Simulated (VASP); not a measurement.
# AgPt6 in VASP: single point with PBE

Aim: the single point of AgPt6 with PBE.

All numbers are computed with VASP 6.6.1; they aren't measurements. Logs are shortened: lines on timing, memory, paths and dates and some standing lists are left out, and cuts for length are marked.

### Step 1. The slab as given

The cell holds a slab with vacuum, 7 atoms: a = 2.775 Å, b = 2.775 Å, c = 30.593 Å, α = 90.00°, β = 90.00°, γ = 60.00°.

The cell was built by a generator and needn't be a form met in nature.

### Step 2. Single point, PBE

The input, INCAR:

```
PREC     = Accurate       # precision mode
ENCUT    = 520            # plane-wave cutoff, eV
EDIFF    = 1E-6           # SCF threshold, eV
ISMEAR   = 0              # smearing method
SIGMA    = 0.1            # smearing width, eV
LREAL    = F              # projectors in reciprocal space
LASPH    = T              # aspherical terms in the spheres
NELM     = 60             # most SCF steps
ALGO     = Fast           # electronic algorithm
ISIF     = 2              # what is computed and relaxed
LWAVE    = F              # write WAVECAR
LCHARG   = T              # write CHGCAR
LDIPOL   = T            
IDIPOL   = 3            
DIPOL    = 0.5 0.5 0.500
GGA      = PE             # functional
LELF     = T              # ELF
LVHAR    = T            
LVACPOTAV= T            
NBANDS   = 44             # bands
```

The input, KPOINTS:

```
regular mesh
0
Gamma
  18 18 1
```

The input, POSCAR:

```
AgPt6
1.0
    2.7746870094      0.0000000000      0.0000000000
    1.3873435047      2.4029494377      0.0000000000
    0.0000000000      0.0000000000     30.5931347378
Pt Ag
6 1
Direct
    0.0000000000      0.0000000000      0.2698114799
    0.3333333333      0.3333333333      0.3465442380
    0.6666666667      0.6666666667      0.4223109634
    0.0000000000      0.0000000000      0.4983846451
    0.3333333333      0.3333333333      0.5753715116
    1.0000000000      1.0000000000      0.7329390753
    0.6666666667      0.6666666667      0.6546380866
```

Potentials or basis: VASP PAW PBE potentials, release 64 (Pt, Ag).

Run with:

```console
cat potpaw_PBE.64/Pt/POTCAR potpaw_PBE.64/Ag/POTCAR > POTCAR
mpirun -np 1 vasp_std > vasp.out
```

OUTCAR:

```text
PREC = Accurate
   ENCUT = 520
   EDIFF = 1E-6
   ISMEAR = 0
   LREAL = F
   LASPH = T
   NELM = 60
   ISIF = 2
   GGA = PE

 ion  position               nearest neighbor table
   1  0.000  0.000  0.270-   2 2.84   2 2.84   2 2.84
   2  0.333  0.333  0.347-   3 2.82   3 2.82   3 2.82   1 2.84   1 2.84   1 2.84
   3  0.667  0.667  0.422-   2 2.82   2 2.82   2 2.82   4 2.83   4 2.83   4 2.83
   4  0.000  0.000  0.498-   3 2.83   3 2.83   3 2.83   5 2.85   5 2.85   5 2.85
   5  0.333  0.333  0.575-   4 2.85   4 2.85   4 2.85   7 2.91   7 2.91   7 2.91
   6  0.000  0.000  0.733-   7 2.88   7 2.88   7 2.88
   7  0.667  0.667  0.655-   6 2.88   6 2.88   6 2.88   5 2.91   5 2.91   5 2.91

  LATTYP: Found a hexagonal cell.
 ALAT       =     2.7746870094
 C/A-ratio  =    11.0257966517

  Lattice vectors:

 A1 = (  -1.3873435047,  -2.4029494377,   0.0000000000)
 A2 = (   2.7746870094,   0.0000000000,   0.0000000000)
 A3 = (   0.0000000000,   0.0000000000,  30.5931347378)

Analysis of symmetry for initial positions (statically):
=====================================================================
 Subroutine PRICEL returns:
 Original cell was already a primitive cell.

 Routine SETGRP: Setting up the symmetry group for a
 hexagonal supercell.

 Subroutine GETGRP returns: Found  6 space group operations
 (whereof  6 operations were pure point group operations)
 out of a pool of 24 trial point group operations.

The static configuration has the point symmetry C_3v.

Analysis of symmetry for dynamics (positions and initial velocities):
=====================================================================
 Subroutine PRICEL returns:
 Original cell was already a primitive cell.

 Routine SETGRP: Setting up the symmetry group for a
 hexagonal supercell.

 Subroutine GETGRP returns: Found  6 space group operations
 (whereof  6 operations were pure point group operations)
 out of a pool of 24 trial point group operations.

The dynamic configuration has the point symmetry C_3v.

 Subroutine INISYM returns: Found  6 space group operations
 (whereof  6 operations are pure point group operations),
 and found     1 'primitive' translations

----------------------------------------------------------------------------------------

                                     Primitive cell

  volume of cell :     203.9777

  direct lattice vectors                    reciprocal lattice vectors
     2.774687009  0.000000000  0.000000000     0.360401010 -0.208077620  0.000000000
     1.387343505  2.402949438  0.000000000     0.000000000  0.416155240  0.000000000
     0.000000000  0.000000000 30.593134738     0.000000000  0.000000000  0.032687072

  length of vectors
     2.774687009  2.774687009 30.593134738     0.416155240  0.416155240  0.032687072

  position of ions in fractional coordinates (direct lattice)
     0.000000000  0.000000000  0.269811480
     0.333333333  0.333333333  0.346544238
     0.666666667  0.666666667  0.422310963
     0.000000000  0.000000000  0.498384645
     0.333333333  0.333333333  0.575371512
     0.000000000  0.000000000  0.732939075
     0.666666667  0.666666667  0.654638087

  ion indices of the primitive-cell ions
   primitive index   ion index
                 1           1
                 2           2
                 3           3
                 4           4
                 5           5
                 6           6
                 7           7

----------------------------------------------------------------------------------------

 KPOINTS: regular mesh

Automatic generation of k-mesh.
 Grid dimensions read from file:
 generate k-points for:   18   18    1

 Generating k-lattice:

  Cartesian coordinates                     Fractional coordinates (reciprocal lattice)
     0.020022278 -0.011559868  0.000000000     0.055555556  0.000000000  0.000000000
     0.000000000  0.023119736  0.000000000     0.000000000  0.055555556  0.000000000
     0.000000000  0.000000000  0.032687072     0.000000000  0.000000000  1.000000000

  Length of vectors
     0.023119736  0.023119736  0.032687072

  Shift w.r.t. Gamma in fractional coordinates (k-lattice)
     0.000000000  0.000000000  0.000000000

 Subroutine IBZKPT returns following result:
 ===========================================

 Found     37 irreducible k-points:

 Following reciprocal coordinates:
            Coordinates               Weight
  0.000000  0.000000  0.000000      1.000000
  0.055556 -0.000000  0.000000      6.000000
  0.111111 -0.000000  0.000000      6.000000
  0.166667 -0.000000  0.000000      6.000000
  0.222222 -0.000000  0.000000      6.000000
  0.277778 -0.000000  0.000000      6.000000
[... 16 lines left out ...]
  0.444444  0.111111  0.000000     12.000000
  0.500000  0.111111  0.000000     12.000000
 [... further k-points ...]
   k-points           NKPTS =     37   k-points in BZ     NKDIM =     37   number of bands    NBANDS=     44
   number of dos      NEDOS =    301   number of ions     NIONS =      7
   total plane-waves  NPLWV = 138240
   dimension x,y,z NGX =    24 NGY =   24 NGZ =  240
   dimension x,y,z NGXF=    48 NGYF=   48 NGZF=  480
   ions per type =               6   1
   NGX,Y,Z   is equivalent  to a cutoff of  14.38, 14.38, 13.04 a.u.
   NGXF,Y,Z  is equivalent  to a cutoff of  28.76, 28.76, 26.08 a.u.
 SYSTEM =  unknown system
   PREC   = accura    normal or accurate (medium, high low for compatibility)
   ISTART =      0    job   : 0-new  1-cont  2-samecut
   ICHARG =      2    charge: 1-file 2-atom 10-const
   ISPIN  =      1    spin polarized calculation?
   LNONCOLLINEAR =      F non collinear calculations
   LSORBIT =      F    spin-orbit coupling
   LASPH  =      T    aspherical Exc in radial PAW
   ENCUT  =  520.0 eV  38.22 Ry    6.18 a.u.   5.16  5.16 56.88*2*pi/ulx,y,z
   NELM   =     60;   NELMIN=  2; NELMDL= -5     # of ELM steps
   EDIFF  = 0.1E-05   stopping-criterion for ELM
   LREAL  =      F    real-space projection
   EDIFFG = 0.1E-04   stopping-criterion for IOM
   NSW    =      0    number of steps for IOM
   IBRION =     -1    ionic relax: 0-MD 1-quasi-New 2-CG
   NFREE  =      0    steps in history (QN), initial steepest desc. (CG)
   ISIF   =      2    stress and relaxation
   ISYM   =      2    0-nonsym 1-usesym 2-fastsym
   POTIM  = 0.5000    time-step for ionic-motion
   TEBEG  =    0.0;   TEEND  =   0.0 temperature during run
   PSTRESS=    0.0 pullay stress
   NELECT =      71.0000    total number of electrons
   NUPDOWN=      -1.0000    fix difference up-down
   EMIN   =  10.00;   EMAX   =-10.00  energy-range for DOS
   EFERMI =   0.00;   METHOD = LEGACY
   ISMEAR =     0;   SIGMA  =   0.10  broadening in eV -4-tet -1-fermi 0-gaus
   EFERMI_NEDOS =   21; number of points for ismear=-14 and -15
   IALGO  =     68    algorithm
   IMIX   =      4    mixing-type and parameters
     AMIX     =   0.40;   BMIX     =  1.00
     AMIX_MAG =   1.60;   BMIX_MAG =  1.00
  volume/ion in A,a.u.               =      29.14       196.64
  Fermi-wavevector in a.u.,A,eV,Ry     =   1.151596  2.176201 18.043678  1.326173
  Thomas-Fermi vector in A             =   2.288252
   LORBIT       =      0    0 simple, 1 ext, 2 COOP (PROOUT), +10 PAW based schemes
   GGA     = PE    functional components
   LHFCALC =     F    Hartree Fock is set to
   AEXX    =    0.0000 exact exchange contribution
   IVDW    =     0    specifies the selected vdW correction
   LEPSILON=     F    determine dielectric tensor
   LRPA    =     F    only Hartree local field effects (RPA)
 non-spin polarized calculation
 RMM-DIIS sequential band-by-band and
 Gauss-broadening in eV      SIGMA  =   0.10
  energy-cutoff  :      520.00
  volume of cell :      203.98
 maximum number of plane-waves:      5535
 NGX is ok and might be reduce to    24
   NGX = 11   NGY = 11   NGZ =113

 dipolmoment           0.000000      0.000000     -0.000009 electrons x Angstroem

 number of electron      71.0000004 magnetization

 dipolmoment           0.000000      0.000000      0.005928 electrons x Angstroem

 Free energy of the ion-electron system (eV)
  ---------------------------------------------------
  ext. energy  EPLUGINS =         0.00000000
  ---------------------------------------------------
  free energy    TOTEN  =       -38.29229818 eV

  energy without entropy =      -38.22633073  energy(sigma->0) =      -38.25931445

 E-fermi :   2.7893     XC(G=0):  -7.6527

 val. band max:        2.7834439056   @ k =   0.3889   0.1111   0.0000
 cond. band min:       2.7905132138   @ k =   0.1667   0.0556   0.0000
 fundamental gap:      0.0070693082
 Fermi energy:         2.7893072595

 k-point     1 :       0.0000    0.0000    0.0000
  band No.  band energies     occupation
      1      -6.7675      2.00000
      2      -5.9533      2.00000
      3      -5.0869      2.00000
      4      -4.5655      2.00000
      5      -4.2732      2.00000
      6      -4.1369      2.00000
[... 36 lines left out ...]
     43       3.2844      0.00000
     44       8.1528      0.00000

 k-point     2 :       0.0556   -0.0000    0.0000
  band No.  band energies     occupation
      1      -6.6580      2.00000
      2      -5.8459      2.00000
      3      -4.9798      2.00000
      4      -4.4573      2.00000
      5      -4.1650      2.00000
      6      -4.0299      2.00000
[... 36 lines left out ...]
     43       3.8918      0.00000
     44       8.2479      0.00000

 k-point     3 :       0.1111   -0.0000    0.0000
  band No.  band energies     occupation
      1      -6.3383      2.00000
      2      -5.5353      2.00000
      3      -4.6727      2.00000
      4      -4.1479      2.00000
      5      -3.8576      2.00000
      6      -3.7250      2.00000
[... 976 lines left out ...]
     43       9.3884      0.00000
     44       9.7654      0.00000

 k-point    24 :       0.5000    0.1111    0.0000
  band No.  band energies     occupation
      1      -3.6508      2.00000
      2      -3.4665      2.00000
      3      -3.1438      2.00000
      4      -3.1037      2.00000
      5      -3.0417      2.00000
      6      -2.8745      2.00000
[... 36 lines left out ...]
     43       8.5168      0.00000
     44       8.9570      0.00000

 [... further k-points ...]

------------------------ aborting loop because EDIFF is reached ----------------------------------------

  FORCE on cell =-STRESS in cart. coord.  units (eV):
  Direction    XX          YY          ZZ          XY          YZ          ZX
  --------------------------------------------------------------------------------------
  -------------------------------------------------------------------------------------
  Total       -1.9789768     -1.9789768     -0.3225603     -0.0000000     -0.0000000     -0.0000000
  in kB      -15.5442105    -15.5442105     -2.5336048     -0.0000000     -0.0000000     -0.0000000
  external PRESSURE =     -11.2073420 kB  Pullay stress =       0.0000000 kB

 VOLUME and BASIS-vectors are now :
 -----------------------------------------------------------------------------
  energy-cutoff  :      520.00
  volume of cell :      203.98
      direct lattice vectors                 reciprocal lattice vectors
     2.774687009  0.000000000  0.000000000     0.360401010 -0.208077620  0.000000000
     1.387343505  2.402949438  0.000000000     0.000000000  0.416155240  0.000000000
     0.000000000  0.000000000 30.593134738     0.000000000  0.000000000  0.032687072

 POSITION                                       TOTAL-FORCE (eV/Angst)
 -----------------------------------------------------------------------------------
      0.00000      0.00000      8.25438         0.000000      0.000000      0.021137
      1.38734      0.80098     10.60187         0.000000      0.000000     -0.000645
      2.77469      1.60197     12.91982        -0.000000     -0.000000     -0.003291
      0.00000      0.00000     15.24715         0.000000      0.000000      0.000398
      1.38734      0.80098     17.60242        -0.000000     -0.000000     -0.008092
      0.00000      0.00000     22.42290         0.000000     -0.000000     -0.013686
      2.77469      1.60197     20.02743        -0.000000     -0.000000      0.004179
 -----------------------------------------------------------------------------------
    total drift:                               -0.000000     -0.000000      0.000465

  FREE ENERGIE OF THE ION-ELECTRON SYSTEM (eV)
  ---------------------------------------------------
  free  energy   TOTEN  =       -38.2922981774 eV

  energy  without entropy=      -38.2263307322  energy(sigma->0) =      -38.25931445

 vacuum level on the upper side and lower side of the slab         8.677         8.520
```

Wall time 12 min (1 thread of Intel Xeon 6975P-C (Granite Rapids), shared host); peak memory 0.55 GiB.

What came out:

| Item | Value |
| --- | --- |
| Free energy | -38.2923 eV |
| Largest force | 0.021 eV/Å |
| Band gap on the k mesh | none (metal or under the smearing width) |
| Work function of the upper face | 5.89 eV |
| Work function of the lower face | 5.73 eV |

Forces on the atoms (eV/Å):
```
Pt   0.000  0.000  0.021
Pt   0.000  0.000 -0.001
Pt   0.000  0.000 -0.003
Pt   0.000  0.000  0.000
Pt   0.000  0.000 -0.008
Pt   0.000  0.000 -0.014
Ag   0.000  0.000  0.004
```

Levels at points of the mesh, in eV from the Fermi level:
```csv
k point,band 33,band 34,band 35,band 36,band 37,band 38
"(0.00, 0.00, 0.00)",-1.32,-0.89,-0.89,-0.38,-0.38,-0.06
"(0.50, 0.00, 0.00)",0.49,0.58,0.65,0.99,1.75,2.17
```

The run has no spin-orbit coupling, so splittings on Pt are missing.
